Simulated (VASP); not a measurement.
**SnAs (GaSe sheet): density of states with LDA**

Slab: SnAs (GaSe sheet), a slab with vacuum.

```
Sn As
1.0
     3.98584    0.00000    0.00000
    -1.99292    3.45184    0.00000
     0.00000    0.00000   21.26090
Sn As
2 2
Direct
  0.33333 0.66667 0.56592
  0.33333 0.66667 0.43408
  0.66667 0.33333 0.62372
  0.66667 0.33333 0.37628
```

```yaml
Program: VASP 6.6.1
Task: density of states
Functional: LDA
Potentials_or_basis: VASP PAW LDA potentials, release 64 (Sn_d, As)
Cutoff: 520 eV
k_mesh: 12 × 12 × 1
Occupations: fermi-dirac, width 0.02 eV
Spin: no spin polarisation
Dipole_correction: yes
k_mesh_for_the_DOS: 18 × 18 × 1
Occupations_for_the_DOS: tetrahedron
Further_INCAR_settings: ALGO = Fast; EDIFF = 1e-06; NBANDS = 27
```

```yaml
Valence_electrons_inside_the_program's_atomic_spheres: Sn 12.38; As 2.77
```

Levels at points of the mesh, in eV from the valence-band top:
| k point | band 17 | band 18 | band 19 | band 20 | band 21 | band 22 |
| --- | --- | --- | --- | --- | --- | --- |
| (0.00, 0.00, 0.00) | -0.06 | 0.00 | 0.00 | 1.32 | 1.71 | 3.46 |
| (0.50, 0.00, 0.00) | -1.56 | -1.47 | -1.44 | 1.27 | 1.69 | 2.99 |

States per cell in windows of 1 eV (zero at the valence-band top; states under -8 eV left out):
```tsv
from (eV)	total	As3_p	As4_p	Sn1_p	Sn2_p	Sn1_s	Sn2_s
-8.0	1.07	0.03	0.03	0.01	0.01	0.28	0.28
-7.0	1.76	0.06	0.06	0.06	0.06	0.35	0.35
-6.0	0.59	0.03	0.03	0.01	0.01	0.12	0.12
-5.0	0.43	0.02	0.02	0.01	0.01	0.08	0.08
-4.0	1.87	0.16	0.16	0.22	0.22	0.05	0.05
-3.0	1.95	0.22	0.22	0.24	0.24	0.01	0.01
-2.0	4.39	0.61	0.61	0.40	0.40	0.03	0.03
-1.0	2.03	0.31	0.31	0.21	0.21	0.00	0.00
0.0	0.00	0.00	0.00	0.00	0.00	0.00	0.00
1.0	1.57	0.16	0.16	0.06	0.06	0.13	0.13
2.0	2.43	0.26	0.26	0.11	0.11	0.13	0.13
3.0	3.06	0.18	0.18	0.31	0.31	0.04	0.04
4.0	3.23	0.22	0.22	0.34	0.34	0.05	0.05
5.0	2.62	0.10	0.10	0.24	0.24	0.01	0.01
6.0	2.80	0.08	0.08	0.21	0.21	0.00	0.00
7.0	0.35	0.02	0.02	0.03	0.03	0.00	0.00
```

Run time: 3.8 min on 1 thread of Intel(R) Xeon(R) 6975P-C (Granite Rapids), with other jobs on the host, peak memory 0.42 GiB.
